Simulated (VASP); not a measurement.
Calculation: PBEsol GGA, VASP's PBE PAW potentials (set 64) (plane waves; VASP 6.6.1).

The input files of a VASP run:

INCAR:
```
SIGMA = 0.01   # width (eV)
NBANDS = 51
NEDOS = 1001
ISMEAR = 0   # Gaussian
LMAXMIX = 4   # l cut-off of mixed one-centre charges
GGA = PS   # PBEsol
CSHIFT = 0.1
LASPH = .TRUE.   # aspherical one-centre terms
SYSTEM = CdI2
ALGO = Normal   # blocked Davidson
EDIFF = 1E-7
NELM = 100
LOPTICS = .TRUE.
LREAL = .FALSE.
PREC = Accurate
LCHARG = .FALSE.
LWAVE = .FALSE.
ENCUT = 400   # plane-wave cut-off (eV)
```

**KPOINTS**
```
Automatic mesh
0
Gamma
8 8 4
0 0 0
```

**POSCAR**
```
CdI2
1
    2.1107182112    -3.6558714664     0.0000000000
    2.1107182112     3.6558714664    -0.0000000000
    0.0000000000     0.0000000000     6.8535894830
Cd I
1 2
Direct
  1.0000000000   0.0000000000   0.0000000000
  0.3333330000   0.6666670000   0.2485938319
  0.6666670000   0.3333330000   0.7514061681
```

POTCAR, in this order: Cd I (PBE.64 set). Program: vasp_std.

The run wrote:

### OUTCAR
```
 ion  position               nearest neighbor table
   1  0.000  0.000  0.000-   2 2.97   3 2.97   3 2.97   2 2.97   3 2.97   2 2.97
   2  0.333  0.667  0.249-   1 2.97   1 2.97   1 2.97
   3  0.667  0.333  0.751-   1 2.97   1 2.97   1 2.97
  LATTYP: Found a hexagonal cell.
 ALAT       =     4.2214366685
 C/A-ratio  =     1.6235206214
 Subroutine PRICEL returns:
 Original cell was already a primitive cell.
 Subroutine GETGRP returns: Found 12 space group operations
The static configuration has the point symmetry D_3d.
The dynamic configuration has the point symmetry D_3d.
 Subroutine INISYM returns: Found 12 space group operations
 Subroutine IBZKPT returns following result:
 Found     35 irreducible k-points:

 Following reciprocal coordinates:
            Coordinates               Weight
  0.000000  0.000000  0.000000      1.000000
  0.125000 -0.000000  0.000000      6.000000
  0.250000 -0.000000  0.000000      6.000000
  0.375000 -0.000000  0.000000      6.000000
  0.500000 -0.000000  0.000000      3.000000
  0.125000  0.125000  0.000000      6.000000
  0.250000  0.125000  0.000000     12.000000
  0.375000  0.125000  0.000000     12.000000
  0.250000  0.250000  0.000000      6.000000
  0.375000  0.250000  0.000000      6.000000
  0.000000  0.000000  0.250000      2.000000
  0.125000 -0.000000  0.250000      6.000000
 -0.000000  0.125000  0.250000      6.000000
  0.250000 -0.000000  0.250000      6.000000
 -0.000000  0.250000  0.250000      6.000000
  0.375000 -0.000000  0.250000      6.000000
 -0.000000  0.375000  0.250000      6.000000
  0.500000 -0.000000  0.250000      6.000000
  0.125000  0.125000  0.250000     12.000000
  0.250000  0.125000  0.250000     12.000000
 -0.125000  0.375000  0.250000     12.000000
  0.375000  0.125000  0.250000     12.000000
...
```

**OSZICAR**
```
       N       E                     dE             d eps       ncg     rms          rms(c)
DAV:   1     0.156493930319E+03    0.15649E+03   -0.85072E+03  3682   0.354E+02
DAV:   2     0.153599524196E+01   -0.15496E+03   -0.14183E+03  4240   0.117E+02
DAV:   3    -0.661964664181E+01   -0.81556E+01   -0.80865E+01  4425   0.282E+01
DAV:   4    -0.670247668574E+01   -0.82830E-01   -0.82797E-01  4284   0.269E+00
DAV:   5    -0.670433977950E+01   -0.18631E-02   -0.18630E-02  4404   0.382E-01    0.697E+00
DAV:   6    -0.640407898812E+01    0.30026E+00   -0.22745E-01  4340   0.329E+00    0.556E+00
DAV:   7    -0.637565952234E+01    0.28419E-01   -0.79249E-02  4332   0.943E-01    0.231E+00
DAV:   8    -0.637446278078E+01    0.11967E-02   -0.15552E-02  4284   0.619E-01    0.402E-01
DAV:   9    -0.637422754052E+01    0.23524E-03   -0.73231E-04  4396   0.116E-01    0.178E-01
DAV:  10    -0.637424227171E+01   -0.14731E-04   -0.13891E-04  4116   0.330E-02    0.464E-02
DAV:  11    -0.637423850220E+01    0.37695E-05   -0.11360E-05  4172   0.130E-02    0.329E-02
DAV:  12    -0.637424062945E+01   -0.21272E-05   -0.14965E-06  4244   0.383E-03    0.150E-02
DAV:  13    -0.637424035145E+01    0.27800E-06   -0.45673E-07  4124   0.234E-03    0.268E-03
DAV:  14    -0.637424032436E+01    0.27083E-07   -0.66204E-08  3244   0.634E-04
   1 F= -.63742403E+01 E0= -.63742403E+01  d E =-.795159E-30
 imaginary and real dielectric function
```

File OUTCAR:
```
------------------------ aborting loop because EDIFF is reached ----------------------------------------
  FORCE on cell =-STRESS in cart. coord.  units (eV):
  Direction    XX          YY          ZZ          XY          YZ          ZX
  --------------------------------------------------------------------------------------
  Total       -0.0103054     -0.0103054      0.0441540     -0.0000000     -0.0000000      0.0000000
  in kB       -0.1561010     -0.1561010      0.6688225     -0.0000000     -0.0000000      0.0000000
  external PRESSURE =       0.1188735 kB  Pullay stress =       0.0000000 kB
  volume of cell :      105.77
      direct lattice vectors                 reciprocal lattice vectors
     2.110718211 -3.655871466  0.000000000     0.236886192 -0.136766296  0.000000000
     2.110718211  3.655871466  0.000000000     0.236886192  0.136766296  0.000000000
     0.000000000  0.000000000  6.853589483     0.000000000  0.000000000  0.145908943
  FREE ENERGIE OF THE ION-ELECTRON SYSTEM (eV)
  ---------------------------------------------------
  free  energy   TOTEN  =        -6.3742403244 eV

  energy  without entropy=       -6.3742403244  energy(sigma->0) =       -6.37424032

 plasma frequency squared (from intraband transitions) (eV^2)
  --------------------------------------------------------------------------------------
       0.000       0.000       0.000
       0.000       0.000       0.000
       0.000       0.000       0.000

 plasma frequency squared (from interband transitions, int dw w eps(2)(w)) (eV^2)
  --------------------------------------------------------------------------------------
     253.572       0.000       0.000      -0.000      -0.000       0.000
       0.000       0.000     253.572       0.000       0.000       0.000
      -0.000      -0.000       0.000      -0.000     252.965       0.000
```
(Selected blocks of OUTCAR.)

The dielectric response may not be converged in the k-mesh; for small gaps it tends to come out too large. Without a dispersion term in the relaxation, distances and binding between the weakly bound layers, chains or molecules are unreliable, and so is what depends on them.

The compound is CdI2 in the 1T layered structure. It was relaxed first.
